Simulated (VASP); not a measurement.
VASP runs on Sr₃SbN (space group Pm-3m) share one base input (PBEsol GGA, plane waves, VASP's PBE PAW potentials (set 64)) and change the settings named in each case.

POSCAR:
```
Sr3SbN
1
    5.1949700000     0.0000000000     0.0000000000
    0.0000000000     5.1949700000     0.0000000000
    0.0000000000     0.0000000000     5.1949700000
Sr Sb N
3 1 1
Direct
  0.0000000000   0.5000000000   0.5000000000
  0.5000000000   0.0000000000   0.5000000000
  0.5000000000   0.5000000000   0.0000000000
  0.0000000000   0.0000000000   0.0000000000
  0.5000000000   0.5000000000   0.5000000000
```

**INCAR**
```
ALGO=Normal
EDIFF=1E-6
ENCUT=400
GGA=PS
ISIF=2
ISMEAR=-1
LASPH=.TRUE.
LCHARG=.FALSE.
LMAXMIX=4
LREAL=.FALSE.
LWAVE=.FALSE.
NELM=100
PREC=Accurate
SIGMA=0.02
SYSTEM=Sr3SbN
```

File KPOINTS:
```
Automatic
0
gamma
 5 5 5
```

POTCAR, in this order: Sr_sv Sb N (PBE.64 set). Program: vasp_std.

```json
[
 {"change": "base run", "E(σ→0) (eV/atom)": "-4.7150", "pressure (GPa)": "-1.98", "−TS (eV)": "0.0000"},
 {"change": "GGA removed, POTCAR Sr_sv Sb N (LDA.64 set)", "E(σ→0) (eV/atom)": "-4.9522", "pressure (GPa)": "___", "−TS (eV)": "-0.0001"},
 {"change": "GGA_COMPAT = .FALSE., LNONCOLLINEAR = .TRUE., LSORBIT = .TRUE., MAGMOM = 0.0 0.0 0.0 0.0 0.0 0.0 0.0 0.0 0.0 0.0 0.0 0.0 0.0 0.0 0.0, program vasp_ncl", "E(σ→0) (eV/atom)": "-4.7799", "pressure (GPa)": "-1.98", "−TS (eV)": "-0.0001"},
 {"change": "KPOINTS 1×1×1 Γ-centred mesh", "E(σ→0) (eV/atom)": "-2.2113", "pressure (GPa)": "11.95", "−TS (eV)": "-0.1228"}
]
```

Question: What belongs in the gaps?

Answer: 
- GGA removed, POTCAR Sr_sv Sb N (LDA.64 set), pressure (GPa): -3.68

Energies of different potentials or functionals have different zeros.  Unless said otherwise, spin-orbit coupling is left out, though it shifts the bands of the heavy elements here. At 400 eV the pressure can carry a Pulay error.

Left out are runs that ran out of time, are held back, or changed the cell or the kind of run, fixed moments of cells without a moment, rows past the twelfth, gaps on odd meshes, pressures of charged cells and columns that move by less than the noise.

The structure comes from a computed database's Sr3SbN entry; how it stands against other phases isn't given here. The cell was not relaxed at this level.
